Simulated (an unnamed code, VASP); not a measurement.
**Mo2NO2 (Mo2NO2 MXene, 1 layer) in two plane-wave programs**

Wanted: the spread between two codes on one cell, functional and k mesh. Of the first pair: The structure shown is the start of the unnamed-code relaxation below; VASP solves that cell, so the two are compared at the walk's first step.

Main program and level: unnamed code; plane waves, with VASP 6.6.1 beside it; PBE.

## 1. Set-up

The cell holds 5 atoms: 2 O, 2 Mo and 1 N. Cell: a = 2.953 Å, b = 2.953 Å, c = 20.592 Å, α = 90.0°, β = 90.0°, γ = 120.0°. Vacuum lies along c.

## 2. The unnamed code: relaxation, PBE

The unnamed code runs on its default PAW (the set named soft_2) files.

The two programs are compared at the cell with which this relaxation starts, whose forces are those of its first step.

File input.yaml:

```yaml
crystal:
  lattice:
    - [2.953236, 0.0, 0.0]
    - [-1.476618, 2.5575773994, 0.0]
    - [0.0, 0.0, 20.5923190107]
  atoms:
    - { symbol: O, position: [0.3333333333, 0.6666666667, 0.38849437] }
    - { symbol: Mo, position: [0.6666666667, 0.3333333333, 0.4434124809] }
    - { symbol: "N", position: [0.0, 0.0, 0.5] }
    - { symbol: Mo, position: [0.3333333333, 0.6666666667, 0.5565875191] }
    - { symbol: O, position: [0.6666666667, 0.3333333333, 0.61150563] }
kpoints:
  mp_grid: { grid: [12, 12, 1] }
hamiltonian:
  xc: pbe
scf:
  occupations: { method: fermi_dirac, width: 0.05 }
  convergence: { dr2_threshold: 1.0e-08 }
efield:
  axis: 3
  dipole_correction: true
  ramp_position: 0.97
  ramp_width: 0.04
relax:
  f_tol: 0.01
  cell: { fix: [c, alpha, beta] }
output:
  write_potential: true
  write_density: true
  volumetric_format: npy
```

Command:

```console
dft run input.yaml --threads 4 --pin off --max-ram 8192MiB --backend cpu --events-out ev --progress --plain --runs-dir out
```

Numbers of over 12 decimals in the logs are rounded to 6 here.

The log of the run:

```text
Warning: relax.cell: scf.convergence.dr2_threshold = 1e-8 eV is looser than the 5e-10 eV advised for a relaxation that steers and ends on the stress (1e-10 eV for each atom of the cell: 5). What an SCF threshold leaves in a stress goes as its square root, and in the free energy as the threshold itself, and one threshold admits the most on a small cell: [figures from the program's tests cut] Set scf.convergence.dr2_threshold to 5e-10 eV or tighter. The threshold is an SCF's pass mark: one that does not reach it within its budget of iterations ends unconverged, or closes short of it on a stop that the run arms, and scf.convergence.dr2_threshold's page says what that costs each kind of run
Engine: dft, aarch64-unknown-linux-gnu
Pseudopotentials: kind: paw
Pseudopotential: O, paw, valence charge 6, recommended cutoff 420 eV (normal), O.paw
Pseudopotential: Mo, paw, valence charge 14, recommended cutoff 420 eV (normal), Mo.paw
Pseudopotential: N, paw, valence charge 5, recommended cutoff 420 eV (normal), N.paw
Functional definition: PBE
  parameter kappa = 0.804
  parameter beta = 0.066725
  exchange = pbe_x(kappa = kappa, mu = beta*pi^2/3)
  correlation = pbe_c(beta = beta)
Crystal: 5 atoms, lattice volume = 155.536 Å³
Basis set: ecut = 420 eV, 3009 PW (Γ), exchange–correlation on 40×40×288 points (8 copies of the dense FFT grid, shifted against one another)
Bands: 28, of which v1, the nominal top of the filled ones, is band 23 counted from 1 (22 counted from 0)
Symmetry: 6 space group operations
k-points: 19 of 144 (time reversal used)
Non-local potential: O, projectors of the file, l = 0: 2, l = 1: 2, l = 2: 1
Non-local potential: Mo, projectors of the file, l = 0: 3, l = 1: 2, l = 2: 2, l = 3: 1
Non-local potential: N, projectors of the file, l = 0: 2, l = 1: 2, l = 2: 1
PAW form: soft (Blöchl's): semilocal exchange-correlation on the pseudo side does not see the compensation charge
PAW one-centre angular grid: O, 110 points (default); XC on 64 Gauss nodes
PAW one-centre angular grid: Mo, 590 points (default); XC on 64 Gauss nodes
PAW one-centre angular grid: N, 110 points (default); XC on 64 Gauss nodes
Initial density: superposition of atomic densities (neutral atoms: chi_scale 0, normalization atom), corrected by the library's trained network
Initial wavefunctions: pseudopotential atomic-orbital guess
Functional: x = pbe(κ = 0.804, μ = 0.219515), c = pbe(β = 0.066725)
SCF iter   1: F=—  HF=-11430.424882 eV  |F-HF|=—  |Δ(HF+E_count)|=         —  Δρ=4.26e-3  dr2=1.45e-2  ethr=1.77e-3  p=-0.000 e·Å  D=-2.53e-4 V/Å  ΔV_dip=0.01 eV  dr2_dipole=1.92e-6  V_vac-E_F(+/−)=5.82/5.81 eV  ⟨swp⟩=11.4  Hψ=3373  notcnv=0
efield: sawtooth ramp at fractional position 0.9700 (set: `efield.ramp_position`, or a place that a band, a saddle search or an elastic batch's reference lends), width 0.0400; the density the first Hamiltonian is built on has a dipole p = -0.000 e·Å; the dipole correction subtracts the counter field D = -2.53e-4 V/Å, which shifts the + side's vacuum level by +0.01 eV against the − side's; the planar-averaged density in the ramp window peaks in size at 3.2e-5 e/Å³
preconditioner: auto → LDOS  [metal: Δε(μ)=0.051 eV  Ē_g=9.651 eV  σ=0.050 eV  W_gap=0.25  n_scr=14 (ndim 8)  ℏωp=16.0 eV  f_vac=0.658  D(μ)=3.79/eV (n_scr^D=12)  β→1.0]
SCF iter   2: F=—  HF=-11430.428151 eV  |F-HF|=—  |Δ(HF+E_count)|=   3.27e-3  Δρ=1.16e-3  dr2=1.20e-3  ethr=3.23e-5  p=0.000 e·Å  D=8.38e-5 V/Å  ΔV_dip=-0.00 eV  dr2_dipole=2.02e-6  V_vac-E_F(+/−)=5.97/5.97 eV  ⟨swp⟩=2.5  Hψ=1325  notcnv=0
SCF iter   3: F=—  HF=-11430.428202 eV  |F-HF|=—  |Δ(HF+E_count)|=   5.06e-5  Δρ=3.55e-4  dr2=1.45e-4  ethr=2.68e-6  p=0.000 e·Å  D=2.67e-5 V/Å  ΔV_dip=-0.00 eV  dr2_dipole=8.47e-9  V_vac-E_F(+/−)=5.95/5.96 eV  ⟨swp⟩=2.5  Hψ=1036  notcnv=0
SCF iter   4: F=—  HF=-11430.428183 eV  |F-HF|=—  |Δ(HF+E_count)|=   1.93e-5  Δρ=7.49e-5  dr2=5.52e-6  ethr=3.22e-7  p=0.000 e·Å  D=2.50e-6 V/Å  ΔV_dip=-0.00 eV  dr2_dipole=1.26e-8  V_vac-E_F(+/−)=5.96/5.96 eV  ⟨swp⟩=3.4  Hψ=1160  notcnv=0
SCF iter   5: F=—  HF=-11430.428147 eV  |F-HF|=—  |Δ(HF+E_count)|=   3.61e-5  Δρ=2.13e-5  dr2=1.22e-6  ethr=1.23e-8  p=0.000 e·Å  D=3.35e-6 V/Å  ΔV_dip=-0.00 eV  dr2_dipole=2.17e-10  V_vac-E_F(+/−)=5.96/5.96 eV  ⟨swp⟩=2.3  Hψ=1000  notcnv=0
SCF iter   6: F=—  HF=-11430.428147 eV  |F-HF|=—  |Δ(HF+E_count)|=   6.79e-7  Δρ=5.94e-6  dr2=3.02e-8  ethr=2.72e-9  p=0.000 e·Å  D=1.38e-6 V/Å  ΔV_dip=-0.00 eV  dr2_dipole=1.21e-10  V_vac-E_F(+/−)=5.96/5.96 eV  ⟨swp⟩=3.6  Hψ=1199  notcnv=0
[...]
SCF 8 converged in 6 iterations: F = -11431.183734 eV  dr2 = 5.12e-9
relax step   8: F+E_penalty+E_count = -11431.18373440 eV  Δ(F+E_penalty+E_count) = -9.029e-4 eV  max|allowed force component| = 6.947e-3 eV/Å  Δτ_max = 0.0081 Å  P = +0.016 GPa  Ω = 177.995 Å³  energy of the carried Pulay correction = -1.437e-3 eV  fix = [c, alpha, beta]  reactions: c -0.001 GPa  (6 SCF iters, accepted)
iter 1 solved again at ethr=3.26e-7 eV; its pass at ethr=3.10e-3 eV (dr2=1.47e-4 eV) is discarded
SCF iter   1: F=—  HF=-11431.184857 eV  |F-HF|=—  |Δ(HF+E_count)|=         —  Δρ=4.65e-5  dr2=3.40e-7  ethr=3.26e-7  p=0.000 e·Å  D=4.06e-7 V/Å  ΔV_dip=-0.00 eV  dr2_dipole=6.39e-12  V_vac-E_F(+/−)=6.13/6.13 eV  ⟨swp⟩=4.4  Hψ=5083  notcnv=0
efield: sawtooth ramp at fractional position 0.9700 (set: `efield.ramp_position`, or a place that a band, a saddle search or an elastic batch's reference lends), width 0.0400; the density the first Hamiltonian is built on has a dipole p = 0.000 e·Å; the dipole correction subtracts the counter field D = 4.06e-7 V/Å, which shifts the + side's vacuum level by -0.00 eV against the − side's; the planar-averaged density in the ramp window peaks in size at 1.3e-6 e/Å³
preconditioner: auto → LDOS  [metal: Δε(μ)=0.008 eV  Ē_g=9.185 eV  σ=0.050 eV  W_gap=0.04  n_scr=14 (ndim 8)  ℏωp=15.0 eV  f_vac=0.677  D(μ)=3.21/eV (n_scr^D=10)  β→1.0]
SCF iter   2: F=—  HF=-11431.185179 eV  |F-HF|=—  |Δ(HF+E_count)|=   3.22e-4  Δρ=1.59e-5  dr2=3.42e-7  ethr=7.56e-10  p=0.000 e·Å  D=3.24e-7 V/Å  ΔV_dip=-0.00 eV  dr2_dipole=6.02e-12  V_vac-E_F(+/−)=6.13/6.13 eV  ⟨swp⟩=3.6  Hψ=1364  notcnv=0
SCF iter   3: F=—  HF=-11431.185175 eV  |F-HF|=—  |Δ(HF+E_count)|=   3.96e-6  Δρ=4.15e-6  dr2=2.19e-8  ethr=7.56e-10  p=0.000 e·Å  D=3.64e-7 V/Å  ΔV_dip=-0.00 eV  dr2_dipole=4.69e-13  V_vac-E_F(+/−)=6.13/6.13 eV  ⟨swp⟩=2.1  Hψ=806  notcnv=0
SCF iter   4: F=-11431.185179 eV  HF=-11431.185178 eV  |F-HF|=3.69e-7  |Δ(HF+E_count)|=   3.57e-6  Δρ=6.10e-7  dr2=3.30e-10  ethr=2.22e-11  p=0.000 e·Å  D=3.75e-7 V/Å  ΔV_dip=-0.00 eV  dr2_dipole=7.05e-14  V_vac-E_F(+/−)=6.13/6.13 eV  ⟨swp⟩=14.8  Hψ=4496  notcnv=0
SCF 9 converged in 4 iterations: F = -11431.185179 eV  dr2 = 3.30e-10
relax step   9: F+E_penalty+E_count = -11431.18517862 eV  Δ(F+E_penalty+E_count) = -1.444e-3 eV  max|allowed force component| = 6.976e-3 eV/Å  Δτ_max = 0.0000 Å  P = +0.018 GPa  Ω = 177.995 Å³  fix = [c, alpha, beta]  reactions: c -0.004 GPa  stress off target by 2.93e-2 GPa on what of the cell is left free  SCF on the basis re-selected at this cell (its energy is not comparable with the rows above)  (4 SCF iters)
basis re-selected at this cell: Δ(F+E_penalty+E_count) = -1.444e-3 eV, ΔP = +0.002 GPa vs the last step (what re-selecting the basis moved, of the pressure what is left beyond the Pulay correction that the steps carried, after the strain that the cell walked since its last selection, with what the two solves' SCF thresholds leave and, on support functions, any second-order correction that the steps lacked; it is no m [...]
WARN: The output density's exchange-correlation potential varies sharply where the density is thin. Do not read a vacuum level from v_tot or v_xc, or from such a field of the output density. On a cell that repeats whose density bears no net charge and no dipole along the vacuum's axis use v_es (v_loc + v_h of the components); under efield.dipole_correction with no amplitude use v_es + v_field, which holds any externa [...]
SCF converged after 4 iterations
Free energy (F): -11431.185179 eV
Harris-Foulkes:  -11431.185178 eV  (|F-HF|=3.69e-7)
Internal energy: -11431.159809 eV  (E = F + TS)
E sigma→0 (E₀):  -11431.172494 eV
Entropy (-TS):   -0.025370 eV (-5.074 meV/atom)
Fermi energy:    0.469170 eV
Dipole field:    D = -0.000000 V/Å  (p = -0.000000 e·Å, saw-weighted, corrected)
Work function:   Φ+ = 6.1301 eV   Φ− = 6.1301 eV
Levels:          The Fermi level and band energies are counted from a zero that moves with the ramp; work functions are not
--- Per-component energies (eV) ---
  E_band       = -872.884199
  E_kinetic    = 1363.475643
  E_local      = -44463.101467  (includes V_loc(G=0)·N_el)
  E_nonlocal   = 425.640062
  E_hartree    = 21449.682369
  E_xc         = -574.090255
  E_vxc        = -722.088298  (∫ρ·V_xc dr)
  E_paw        = -6844.406445  (= ΣΔE_a)
  E_vpaw       = -376.178950  (= ΣTr[D̂ρ^β])
  E_aug_tail   = 0.005027  (compensation charges beyond the density's cutoff)
  E_efield     = 0.000000  (sawtooth field / dipole correction)
  E_vefield    = 0.000000  (∫n·V_field dr)
  E_ewald      = 17211.635257
  E_smearing   = -0.025370  (= −TS)
  E_closure    = -0.000000  (closes the sum)
  Σ components = -11431.185179   (vs F -11431.185179, Δ=0.00e0)
--- Forces (eV/Å), atoms counted from 1 ---
  atom   1  O     -0.00000000    -0.00000000    -0.00234777
  atom   2  Mo    -0.00000000    -0.00000000     0.00697594
  atom   3  N      0.00000000     0.00000000     0.00000094
  atom   4  Mo     0.00000000     0.00000000    -0.00697410
  atom   5  O      0.00000000     0.00000000     0.00234506
  max |Σ_I F_I| component: 7.22e-8 eV/Å
--- Stress (GPa, compression-positive) ---
        0.029291       0.000000       0.000000
        0.000000       0.029291       0.000000
        0.000000       0.000000      -0.004194
  P = ⅓ Tr σ = 0.0181 GPa (0.181 kbar)
--- Band table (eV; the first three rows and the last of 19) ---
  k-point 0: bands = [... 19 lower, -2.4430, -1.9672, -1.9672, 0.1882, 1.2339, 1.2339, 2.1030, 3.0488, ... 1 higher]
  k-point 1: bands = [... 19 lower, -2.3072, -1.5127, -1.4419, 0.0221, 1.2911, 1.4534, 2.1280, 2.9386, ... 1 higher]
  k-point 2: bands = [... 19 lower, -2.3203, -1.2560, -0.8430, 0.0818, 1.5273, 1.7063, 2.1860, 2.9147, ... 1 higher]
  k-point 18: bands = [... 19 lower, -3.5141, -0.3292, -0.3292, -0.2120, 2.0230, 2.0230, 2.6458, 4.2505, ... 1 higher]
--- Relaxed structure (7 steps of the walk, 7 accepted, 2 SCFs on fresh bases) ---
  F+E_penalty+E_count = -11431.18517862 eV   max|allowed force component| = 6.976e-3 eV/Å   (the final SCF, on the basis selected at the relaxed cell)
  cell:  # Å, volume = 177.9948 Å³
    - [3.159262, 0, 0]
    - [-1.579631, 2.736001, 0]
    - [0, 0, 20.5923190107]
  atoms:
    - { symbol: O, position: [0.333333, 0.666667, 0.399085] }
    - { symbol: Mo, position: [0.666667, 0.333333, 0.449299] }
    - { symbol: N, position: [0, 0, 0.500000] }
    - { symbol: Mo, position: [0.333333, 0.666667, 0.550701] }
    - { symbol: O, position: [0.666667, 0.333333, 0.600915] }
```

Elapsed: 18 s, on 4 threads of Arm Neoverse V2, shared host; peak memory 0.49 GiB.

The column dr2 measures how far the density is from self-consistency, as an energy; F and HF (Harris–Foulkes) agree once it is small.

## 3. VASP: single point, PBE, start cell, pair 1

The same cell, functional, mesh and smearing now go to VASP, with its own data sets.

Lines of VASP's logs that name or quote its potential files are left out.

File INCAR:

```
SYSTEM = Mo2NO2
PREC = Accurate
ENCUT = 520
EDIFF = 1E-06
NELM = 120
ISMEAR = -1
SIGMA = 0.05
LREAL = .FALSE.
ALGO = Normal
GGA = PE
NBANDS = 28
LASPH = .TRUE.
LORBIT = 11
LWAVE = .FALSE.
LCHARG = .FALSE.
ISIF = 2
LDIPOL = .TRUE.
IDIPOL = 3
DIPOL = 0.5 0.5 0.5
LVHAR = .TRUE.
GGA_COMPAT = .FALSE.
NELMDL = -8
KPAR = 2
```

File POSCAR:

```
Mo2NO2
1.0
    2.9532360000      0.0000000000      0.0000000000
   -1.4766180000      2.5575770000      0.0000000000
    0.0000000000      0.0000000000     20.5923190000
O Mo N
2 2 1
Direct
    0.3333334637      0.6666669273      0.3884943702
    0.6666667318      0.3333334637      0.6115056298
    0.6666667318      0.3333334637      0.4434124685
    0.3333334637      0.6666669273      0.5565875315
    0.0000000000      0.0000000000      0.5000000243
```

File KPOINTS:

```
Automatic mesh
0
Gamma
12 12 1
0 0 0
```

Potentials, in the order of the species: O, Mo_sv and N (PBE family, release 64).

Command:

```console
mpirun -np 2 vasp_std
```

The log of the run:

```text
[banner, memory and clock lines left out]
running    2 mpi-ranks, on    1 nodes
 distrk:  each k-point on    1 cores,    2 groups
 distr:  one band on    1 cores,    1 groups

 POSCAR found type information on POSCAR O MoN
 POSCAR found :  3 types and       5 ions
 LDA part: xc-table for (Slater+PW92), standard interpolation
 POSCAR, INCAR and KPOINTS ok, starting setup
 FFT: planning ... GRIDC
 FFT: planning ... GRID_SOFT
 FFT: planning ... GRID
 WAVECAR not read
 entering main loop
       N       E                     dE             d eps       ncg     rms          rms(c)
DAV:   1     0.447055688694E+03    0.44706E+03   -0.26623E+04  1312   0.141E+03
DAV:   2    -0.246149280118E+02   -0.47167E+03   -0.46363E+03  1356   0.401E+02
DAV:   3    -0.523324189280E+02   -0.27717E+02   -0.26960E+02  1216   0.962E+01
DAV:   4    -0.532102143032E+02   -0.87780E+00   -0.84052E+00  1412   0.155E+01
DAV:   5    -0.532268370917E+02   -0.16623E-01   -0.16503E-01  1312   0.185E+00
DAV:   6    -0.532273421910E+02   -0.50510E-03   -0.50494E-03  1452   0.291E-01
DAV:   7    -0.532273537616E+02   -0.11571E-04   -0.11570E-04  1348   0.439E-02
DAV:   8    -0.532273542747E+02   -0.51310E-06   -0.51317E-06  1220   0.854E-03    0.539E+01
DAV:   9    -0.457114607995E+02    0.75159E+01   -0.64341E+01  1104   0.500E+01    0.164E+01
DAV:  10    -0.454608239462E+02    0.25064E+00   -0.16347E+01  1088   0.265E+01    0.154E+01
DAV:  11    -0.446716348194E+02    0.78919E+00   -0.39751E+00  1196   0.143E+01    0.185E+00
DAV:  12    -0.446583670042E+02    0.13268E-01   -0.30648E-01  1248   0.366E+00    0.500E-01
DAV:  13    -0.446584310014E+02   -0.63997E-04   -0.34001E-02  1292   0.108E+00    0.159E-01
DAV:  14    -0.446581724703E+02    0.25853E-03   -0.17572E-03  1280   0.288E-01    0.666E-02
[...]
DAV:  19    -0.446583528454E+02   -0.46217E-04   -0.92367E-06  1140   0.158E-02    0.321E-03
DAV:  20    -0.446583708456E+02   -0.18000E-04   -0.11773E-06   840   0.602E-03    0.229E-03
DAV:  21    -0.446583836453E+02   -0.12800E-04   -0.16083E-06   864   0.475E-03    0.782E-04
DAV:  22    -0.446583966338E+02   -0.12988E-04   -0.66248E-07   748   0.368E-03    0.118E-03
DAV:  23    -0.446584029246E+02   -0.62909E-05   -0.24585E-07   720   0.182E-03    0.694E-04
DAV:  24    -0.446584074675E+02   -0.45429E-05   -0.26315E-07   728   0.153E-03    0.517E-04
DAV:  25    -0.446584089355E+02   -0.14679E-05   -0.60786E-08   656   0.106E-03    0.241E-04
DAV:  26    -0.446584093303E+02   -0.39487E-06   -0.30851E-08   592   0.518E-04
   1 F= -.44658409E+02 E0= -.44642792E+02  d E =-.312339E-01
```

Hardware: 2 MPI ranks of Intel Xeon Platinum 8259CL at 2.50GHz (Skylake/Cascade Lake), shared host.

[end of part 1 of 2]

[Lines on the potential files, build, host, timing and source positions are cut from VASP's logs without a mark.]

[Logs are printed without paths, hosts, clocks, repeated set-up lines and the standing remarks that a program may print on its own settings, such as how far it seeks lower states.]

[Hosts, paths, dates, database ids (printed as entryN), source tags and the programs' standing remarks are cut or masked in the printed files.]

[VASP runs that did not converge can be left out without a line of their own.]
